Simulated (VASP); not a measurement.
Level of theory: PBE GGA, VASP's PBE PAW potentials (set 64) (plane waves; VASP).

A VASP calculation is set up with these files.

**KPOINTS**
```
Regular mesh
0
G
 1 1 1
0.5 0.5 0.5
```

**POSCAR**
```
Ga2O3
1
    6.0088340000    -1.4911760000     0.0000000000
    6.0088340000     1.4911760000     0.0000000000
   -1.3545070000     0.0000000000     5.5294330000
Ga O
4 6
Direct
  0.3411600000   0.3411600000   0.6852700000
  0.6588400000   0.6588400000   0.3147300000
  0.9095300000   0.9095300000   0.2052100000
  0.0904700000   0.0904700000   0.7947900000
  0.5035300000   0.5035300000   0.7433400000
  0.4964700000   0.4964700000   0.2566600000
  0.8266300000   0.8266300000   0.4367700000
  0.1733700000   0.1733700000   0.5632300000
  0.1645000000   0.1645000000   0.1091500000
  0.8355000000   0.8355000000   0.8908500000
```

INCAR:
```
SYSTEM  =  Ga2O3
PREC  =  Accurate; ENCUT  =  240; LREAL  =  .FALSE.
LASPH  =  .TRUE.
EDIFF  =  1E-6; NELM  =  100; ALGO  =  Normal
LMAXMIX  =  4
ISMEAR  =  1; SIGMA  =  0.2
GGA  =  PE
IBRION  =  2; NSW  =  50; ISIF  =  3
EDIFFG  =  -0.01
LWAVE  =  .FALSE.; LCHARG  =  .FALSE.
```

POTCAR, in this order: Ga_d O (PBE.64 set). Program: vasp_std.

Output of the run:

File OSZICAR:
```
...
DAV:   6    -0.571667081225E+02   -0.21258E-05   -0.43647E-05   128   0.927E-02    0.617E-03
DAV:   7    -0.571667090103E+02   -0.88773E-06   -0.11372E-05   128   0.421E-02    0.272E-03
DAV:   8    -0.571667092924E+02   -0.28210E-06   -0.27112E-06    88   0.191E-02
  42 F= -.57166709E+02 E0= -.57170631E+02  d E =-.721881E-02
       N       E                     dE             d eps       ncg     rms          rms(c)
DAV:   1    -0.571376998500E+02    0.29009E-01   -0.13301E+01   104   0.194E+01    0.839E-01
DAV:   2    -0.571782922298E+02   -0.40592E-01   -0.49979E-01   136   0.456E+00    0.401E-01
DAV:   3    -0.571763405288E+02    0.19517E-02   -0.17360E-02   144   0.131E+00    0.184E-01
DAV:   4    -0.571759694053E+02    0.37112E-03   -0.55370E-03   136   0.685E-01    0.442E-02
DAV:   5    -0.571760215150E+02   -0.52110E-04   -0.98568E-04   112   0.407E-01    0.287E-02
DAV:   6    -0.571760294446E+02   -0.79296E-05   -0.19901E-04   128   0.178E-01    0.127E-02
DAV:   7    -0.571760318418E+02   -0.23972E-05   -0.41822E-05   128   0.107E-01    0.627E-03
DAV:   8    -0.571760336440E+02   -0.18022E-05   -0.17732E-05   136   0.299E-02    0.203E-03
DAV:   9    -0.571760337672E+02   -0.12320E-06   -0.11585E-06    64   0.105E-02
  43 F= -.57176034E+02 E0= -.57179905E+02  d E =-.165433E-01
       N       E                     dE             d eps       ncg     rms          rms(c)
DAV:   1    -0.570202189583E+02    0.15581E+00   -0.53247E+01   104   0.392E+01    0.170E+00
DAV:   2    -0.571977697300E+02   -0.17755E+00   -0.21725E+00   112   0.993E+00    0.857E-01
DAV:   3    -0.571939330956E+02    0.38366E-02   -0.15048E-01   128   0.445E+00    0.405E-01
DAV:   4    -0.571943276888E+02   -0.39459E-03   -0.47675E-02   152   0.142E+00    0.108E-01
DAV:   5    -0.571945380601E+02   -0.21037E-03   -0.32759E-03   112   0.535E-01    0.583E-02
DAV:   6    -0.571945430360E+02   -0.49759E-05   -0.45673E-04   152   0.392E-01    0.254E-02
DAV:   7    -0.571945449828E+02   -0.19468E-05   -0.86681E-05   136   0.122E-01    0.101E-02
DAV:   8    -0.571945477165E+02   -0.27337E-05   -0.22919E-05   160   0.365E-02    0.374E-03
DAV:   9    -0.571945479242E+02   -0.20770E-06   -0.26790E-06    88   0.155E-02
  44 F= -.57194548E+02 E0= -.57198413E+02  d E =-.350574E-01
       N       E                     dE             d eps       ncg     rms          rms(c)
DAV:   1    -0.565176214838E+02    0.67693E+00   -0.21858E+02   120   0.833E+01    0.352E+00
DAV:   2    -0.572217294899E+02   -0.70411E+00   -0.88367E+00   112   0.203E+01    0.174E+00
DAV:   3    -0.571941655426E+02    0.27564E-01   -0.47368E-01   128   0.940E+00    0.923E-01
DAV:   4    -0.571874757205E+02    0.66898E-02   -0.15349E-01   144   0.391E+00    0.242E-01
DAV:   5    -0.571897715133E+02   -0.22958E-02   -0.35778E-02   120   0.219E+00    0.128E-01
DAV:   6    -0.571904157049E+02   -0.64419E-03   -0.93901E-03   152   0.810E-01    0.719E-02
DAV:   7    -0.571904153814E+02    0.32354E-06   -0.66148E-04   160   0.313E-01    0.270E-02
DAV:   8    -0.571904379754E+02   -0.22594E-04   -0.21017E-04   124   0.919E-02    0.882E-03
DAV:   9    -0.571904387551E+02   -0.77964E-06   -0.15444E-05   128   0.331E-02    0.501E-03
DAV:  10    -0.571904387717E+02   -0.16609E-07   -0.24242E-06    88   0.127E-02
  45 F= -.57190439E+02 E0= -.57194304E+02  d E =-.309483E-01
       N       E                     dE             d eps       ncg     rms          rms(c)
DAV:   1    -0.568170963963E+02    0.37334E+00   -0.10413E+02   108   0.567E+01    0.231E+00
DAV:   2    -0.571939176894E+02   -0.37682E+00   -0.45760E+00   104   0.162E+01    0.114E+00
DAV:   3    -0.571996567209E+02   -0.57390E-02   -0.43535E-01   136   0.888E+00    0.571E-01
DAV:   4    -0.572023180109E+02   -0.26613E-02   -0.11335E-01   168   0.337E+00    0.206E-01
DAV:   5    -0.572032160422E+02   -0.89803E-03   -0.18874E-02   136   0.144E+00    0.941E-02
DAV:   6    -0.572033494996E+02   -0.13346E-03   -0.35329E-03   144   0.948E-01    0.444E-02
DAV:   7    -0.572034626685E+02   -0.11317E-03   -0.13072E-03   128   0.189E-01    0.242E-02
DAV:   8    -0.572034597233E+02    0.29451E-05   -0.35620E-05   200   0.994E-02    0.788E-03
DAV:   9    -0.572034608041E+02   -0.10808E-05   -0.16150E-05   160   0.542E-02    0.400E-03
DAV:  10    -0.572034612552E+02   -0.45105E-06   -0.69962E-06   100   0.223E-02
  46 F= -.57203461E+02 E0= -.57207327E+02  d E =-.439708E-01
       N       E                     dE             d eps       ncg     rms          rms(c)
DAV:   1    -0.571554436732E+02    0.48017E-01   -0.17065E+01   108   0.219E+01    0.954E-01
DAV:   2    -0.572069539889E+02   -0.51510E-01   -0.63403E-01   124   0.515E+00    0.456E-01
DAV:   3    -0.572053863713E+02    0.15676E-02   -0.32326E-02   144   0.178E+00    0.202E-01
DAV:   4    -0.572050431744E+02    0.34320E-03   -0.75534E-03   120   0.928E-01    0.505E-02
DAV:   5    -0.572051635653E+02   -0.12039E-03   -0.16301E-03   112   0.477E-01    0.298E-02
DAV:   6    -0.572051902018E+02   -0.26637E-04   -0.38785E-04   120   0.201E-01    0.134E-02
DAV:   7    -0.572051973064E+02   -0.71046E-05   -0.97033E-05   128   0.131E-01    0.458E-03
DAV:   8    -0.572052009458E+02   -0.36394E-05   -0.36165E-05   144   0.391E-02    0.244E-03
DAV:   9    -0.572052010002E+02   -0.54397E-07   -0.72756E-07    64   0.869E-03
  47 F= -.57205201E+02 E0= -.57209066E+02  d E =-.457105E-01
       N       E                     dE             d eps       ncg     rms          rms(c)
DAV:   1    -0.571804652551E+02    0.24736E-01   -0.18258E+01   108   0.225E+01    0.113E+00
DAV:   2    -0.572282066027E+02   -0.47741E-01   -0.66483E-01   116   0.522E+00    0.547E-01
DAV:   3    -0.572258824433E+02    0.23242E-02   -0.47035E-02   176   0.209E+00    0.215E-01
DAV:   4    -0.572253646019E+02    0.51784E-03   -0.76477E-03   120   0.111E+00    0.548E-02
DAV:   5    -0.572255548018E+02   -0.19020E-03   -0.24028E-03   128   0.457E-01    0.314E-02
DAV:   6    -0.572255615266E+02   -0.67248E-05   -0.21235E-04   120   0.176E-01    0.116E-02
DAV:   7    -0.572255646196E+02   -0.30930E-05   -0.39301E-05   136   0.792E-02    0.445E-03
DAV:   8    -0.572255655658E+02   -0.94624E-06   -0.94724E-06   112   0.219E-02
  48 F= -.57225566E+02 E0= -.57229431E+02  d E =-.203646E-01
       N       E                     dE             d eps       ncg     rms          rms(c)
DAV:   1    -0.571865848617E+02    0.38980E-01   -0.19355E+01   108   0.232E+01    0.117E+00
DAV:   2    -0.572371005440E+02   -0.50516E-01   -0.70558E-01   116   0.539E+00    0.565E-01
DAV:   3    -0.572346238013E+02    0.24767E-02   -0.49904E-02   168   0.220E+00    0.221E-01
DAV:   4    -0.572341238064E+02    0.49999E-03   -0.84385E-03   120   0.113E+00    0.564E-02
DAV:   5    -0.572343276691E+02   -0.20386E-03   -0.25572E-03   128   0.455E-01    0.323E-02
DAV:   6    -0.572343335929E+02   -0.59238E-05   -0.21057E-04   120   0.174E-01    0.114E-02
DAV:   7    -0.572343367411E+02   -0.31482E-05   -0.39884E-05   132   0.764E-02    0.452E-03
DAV:   8    -0.572343377178E+02   -0.97673E-06   -0.92884E-06   112   0.211E-02
  49 F= -.57234338E+02 E0= -.57238203E+02  d E =-.291367E-01
       N       E                     dE             d eps       ncg     rms          rms(c)
DAV:   1    -0.572655988363E+02   -0.31262E-01   -0.39735E-01   108   0.373E+00    0.279E-01
DAV:   2    -0.572666787677E+02   -0.10799E-02   -0.25349E-02   112   0.135E+00    0.141E-01
DAV:   3    -0.572664233782E+02    0.25539E-03   -0.28103E-03   128   0.353E-01    0.495E-02
DAV:   4    -0.572663817225E+02    0.41656E-04   -0.21046E-04   152   0.193E-01    0.234E-02
DAV:   5    -0.572663706387E+02    0.11084E-04   -0.74517E-05   176   0.897E-02    0.554E-03
DAV:   6    -0.572663716356E+02   -0.99690E-06   -0.17414E-05   116   0.397E-02    0.338E-03
DAV:   7    -0.572663716247E+02    0.10861E-07   -0.15810E-06    64   0.106E-02
  50 F= -.57266372E+02 E0= -.57270237E+02  d E =-.320339E-01
```

**OUTCAR**
```
------------------------ aborting loop because EDIFF is reached ----------------------------------------
  FORCE on cell =-STRESS in cart. coord.  units (eV):
  Direction    XX          YY          ZZ          XY          YZ          ZX
  --------------------------------------------------------------------------------------
  Total       -2.7219853      0.8897002     -2.5144942      0.0000000      0.0000000      0.4578313
  in kB      -53.2260868     17.3973250    -49.1687779      0.0000000      0.0000000      8.9524993
  external PRESSURE =     -28.3325132 kB  Pullay stress =       0.0000000 kB
  volume of cell :       81.94
      direct lattice vectors                 reciprocal lattice vectors
     5.527482880 -1.505747768 -0.018912404     0.090536456 -0.332060927  0.023196858
     5.527482880  1.505747768 -0.018912404     0.090536456  0.332060927  0.023196858
    -1.262259800  0.000000000  4.926552019     0.000695116  0.000000000  0.203159819
 POSITION                                       TOTAL-FORCE (eV/Angst)
 -----------------------------------------------------------------------------------
      2.61618      0.00000      3.71774        -0.485937      0.000000     -0.160346
      7.17653      0.00000      1.17098         0.485937      0.000000      0.160346
      9.90876      0.00000      1.27556         0.305027      0.000000     -1.210075
     -0.11605      0.00000      3.61317        -0.305027      0.000000      1.210075
      4.43532      0.00000      3.75020         0.165911      0.000000      0.279704
      5.35738      0.00000      1.13853        -0.165911      0.000000     -0.279704
      8.60206      0.00000      2.43428        -1.147210      0.000000      0.303256
      1.19065      0.00000      2.45445         1.147210      0.000000     -0.303256
      2.13186      0.00000      0.19170        -1.291475      0.000000     -0.528838
      7.66085      0.00000      4.69702         1.291475      0.000000      0.528838
 -----------------------------------------------------------------------------------
    total drift:                               -0.000000     -0.000000      0.000000
  FREE ENERGIE OF THE ION-ELECTRON SYSTEM (eV)
  ---------------------------------------------------
  free  energy   TOTEN  =       -57.2663716247 eV

  energy  without entropy=      -57.2779674383  energy(sigma->0) =      -57.27023690
```
(Selected blocks of OUTCAR.)

File CONTCAR:
```
Ga2O3
   1.00000000000000
     5.5274828802268505   -1.5057477676361746   -0.0189124042698470
     5.5274828802268505    1.5057477676361746   -0.0189124042698470
    -1.2622598004768100    0.0000000000000000    4.9265520190554453
  Ga              O
     4     6
Direct
     0.3230995163860451    0.3230995163860451    0.7571144059991444
     0.6769004836139551    0.6769004836139551    0.2428855940008559
     0.9266926580798385    0.9266926580798385    0.2660302732931896
     0.0733073419201618    0.0733073419201618    0.7339697267068105
     0.4885512331495814    0.4885512331495814    0.7649720216530073
     0.5114487668504182    0.5114487668504182    0.2350279783469928
     0.8352673705698115    0.8352673705698115    0.5005275706047688
     0.1647326294301885    0.1647326294301885    0.4994724293952312
     0.1974576982638399    0.1974576982638399    0.0404284772741449
     0.8025423017361600    0.8025423017361600    0.9595715227258553
```

stdout:
```
...
 bond charge predicted
       N       E                     dE             d eps       ncg     rms          rms(c)
DAV:   1    -0.571804652551E+02    0.24736E-01   -0.18258E+01   108   0.225E+01    0.113E+00
DAV:   2    -0.572282066027E+02   -0.47741E-01   -0.66483E-01   116   0.522E+00    0.547E-01
DAV:   3    -0.572258824433E+02    0.23242E-02   -0.47035E-02   176   0.209E+00    0.215E-01
DAV:   4    -0.572253646019E+02    0.51784E-03   -0.76477E-03   120   0.111E+00    0.548E-02
DAV:   5    -0.572255548018E+02   -0.19020E-03   -0.24028E-03   128   0.457E-01    0.314E-02
DAV:   6    -0.572255615266E+02   -0.67248E-05   -0.21235E-04   120   0.176E-01    0.116E-02
DAV:   7    -0.572255646196E+02   -0.30930E-05   -0.39301E-05   136   0.792E-02    0.445E-03
DAV:   8    -0.572255655658E+02   -0.94624E-06   -0.94724E-06   112   0.219E-02
  48 F= -.57225566E+02 E0= -.57229431E+02  d E =-.203646E-01
 trial-energy change:   -0.020365  1 .order   -0.019918   -0.024601   -0.015235
 step:   0.0787(harm=  0.1019)  dis= 0.04470  next Energy=   -57.233891 (dE=-0.287E-01)
 bond charge predicted
       N       E                     dE             d eps       ncg     rms          rms(c)
DAV:   1    -0.571865848617E+02    0.38980E-01   -0.19355E+01   108   0.232E+01    0.117E+00
DAV:   2    -0.572371005440E+02   -0.50516E-01   -0.70558E-01   116   0.539E+00    0.565E-01
DAV:   3    -0.572346238013E+02    0.24767E-02   -0.49904E-02   168   0.220E+00    0.221E-01
DAV:   4    -0.572341238064E+02    0.49999E-03   -0.84385E-03   120   0.113E+00    0.564E-02
DAV:   5    -0.572343276691E+02   -0.20386E-03   -0.25572E-03   128   0.455E-01    0.323E-02
DAV:   6    -0.572343335929E+02   -0.59238E-05   -0.21057E-04   120   0.174E-01    0.114E-02
DAV:   7    -0.572343367411E+02   -0.31482E-05   -0.39884E-05   132   0.764E-02    0.452E-03
DAV:   8    -0.572343377178E+02   -0.97673E-06   -0.92884E-06   112   0.211E-02
  49 F= -.57234338E+02 E0= -.57238203E+02  d E =-.291367E-01
 curvature:  -4.13 expect dE=-0.298E+01 dE for cont linesearch -0.110E-04
 trial: gam= 0.04177 g(F)=  0.629E+00 g(S)=  0.925E-01 ort = 0.126E-01 (trialstep = 0.468E-01)
 search vector abs. value=  0.827E+00
 bond charge predicted
       N       E                     dE             d eps       ncg     rms          rms(c)
DAV:   1    -0.572655988363E+02   -0.31262E-01   -0.39735E-01   108   0.373E+00    0.279E-01
DAV:   2    -0.572666787677E+02   -0.10799E-02   -0.25349E-02   112   0.135E+00    0.141E-01
DAV:   3    -0.572664233782E+02    0.25539E-03   -0.28103E-03   128   0.353E-01    0.495E-02
DAV:   4    -0.572663817225E+02    0.41656E-04   -0.21046E-04   152   0.193E-01    0.234E-02
DAV:   5    -0.572663706387E+02    0.11084E-04   -0.74517E-05   176   0.897E-02    0.554E-03
DAV:   6    -0.572663716356E+02   -0.99690E-06   -0.17414E-05   116   0.397E-02    0.338E-03
DAV:   7    -0.572663716247E+02    0.10861E-07   -0.15810E-06    64   0.106E-02
  50 F= -.57266372E+02 E0= -.57270237E+02  d E =-.320339E-01
 ZBRENT: can't locate minimum, use default step
 trial-energy change:   -0.032034  1 .order   -0.032023   -0.033800   -0.030247
 step:   0.1871(harm=  0.4450)  dis= 0.01213  next Energy=   -57.395100 (dE=-0.161E+00)
```

The run did not converge; its last values are not results.

The run did not end as a converged relaxation. At this cut-off the stress carries a Pulay error, which pulls relaxed volumes low. Energy and stress use the plane-wave basis of the starting cell.

The structure comes from a computed database's entry for monoclinic (β) Ga2O3, with the cell scaled to a compressed volume before the run; how it stands against other phases isn't given here. This run relaxes it. Symmetry was kept, so distortions that lower it aren't found. The k-mesh is coarse (spacing up to 2.17 per Å, 2π included), so the numbers may not be converged in it. The run is one of a series of settings (EDIFFG = -0.01, ENCUT = 240, IBRION = 2, ISIF = 3, ISMEAR = 1, NSW = 50, SIGMA = 0.2, KPOINTS 1×1×1 Γ-centred mesh shifted by (0.5, 0.5, 0.5) against the base run), some of them coarse on purpose.
